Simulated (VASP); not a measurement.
```
CELL_PARAMETERS angstrom
      0.00000     2.40751     2.47991
      2.50151     0.00000     2.47991
      2.50151     2.40751     0.00000
ATOMIC_POSITIONS crystal
  Y  0.00000 0.00000 0.00000
  N  0.49472 0.50528 0.50528
```

The base run (VASP): PBE GGA, plane waves, VASP's PBE PAW potentials (set 64). Settings: 520 eV cut-off, 8×8×8 Γ-centred mesh, Gaussian smearing of 0.050 eV, potentials Y_sv N.

One setting is varied; ΔE counts from the most expensive setting. The base run took about 20 core-seconds. Costs are core time on shared hosts, one run each; read them as rough ratios.

Pressures at a finite cut-off, here 520 eV, hold a Pulay part, which wasn't tested here.

```json
[
 {"setting": "KPOINTS 4×4×4 Γ-centred mesh", "cost over the base run": "about 1/3", "electronic steps": "13", "ΔE (meV/atom)": "27.4", "pressure (GPa)": "-1.05"},
 {"setting": "KPOINTS 2×2×2 Γ-centred mesh", "cost over the base run": "about 1/3", "electronic steps": "23", "ΔE (meV/atom)": "516.5", "pressure (GPa)": "0.73"},
 {"setting": "KPOINTS 5×5×5 Γ-centred mesh", "cost over the base run": "about 1/3", "electronic steps": "13", "ΔE (meV/atom)": "9.8", "pressure (GPa)": "-1.29"},
 {"setting": "KPOINTS 6×6×6 Γ-centred mesh", "cost over the base run": "within a factor of 2", "electronic steps": "14", "ΔE (meV/atom)": "3.9", "pressure (GPa)": "-1.44"},
 {"setting": "KPOINTS 7×7×7 Γ-centred mesh", "cost over the base run": "within a factor of 2", "electronic steps": "13", "ΔE (meV/atom)": "1.7", "pressure (GPa)": "-1.50"},
 {"setting": "base run", "cost over the base run": "reference", "electronic steps": "13", "ΔE (meV/atom)": "0.8", "pressure (GPa)": "-1.54"},
 {"setting": "KPOINTS 9×9×9 Γ-centred mesh", "cost over the base run": "within a factor of 2", "electronic steps": "13", "ΔE (meV/atom)": "0.3", "pressure (GPa)": "-1.56"},
 {"setting": "KPOINTS 11×11×11 Γ-centred mesh", "cost over the base run": "about 2 times", "electronic steps": "13", "ΔE (meV/atom)": "0.0", "pressure (GPa)": "-1.58"}
]
```

Left out are runs that failed, have no time on record or changed the cell.

The compound is YN in the rock salt structure. The cell was not relaxed at this level, it is distorted from the ideal structure.
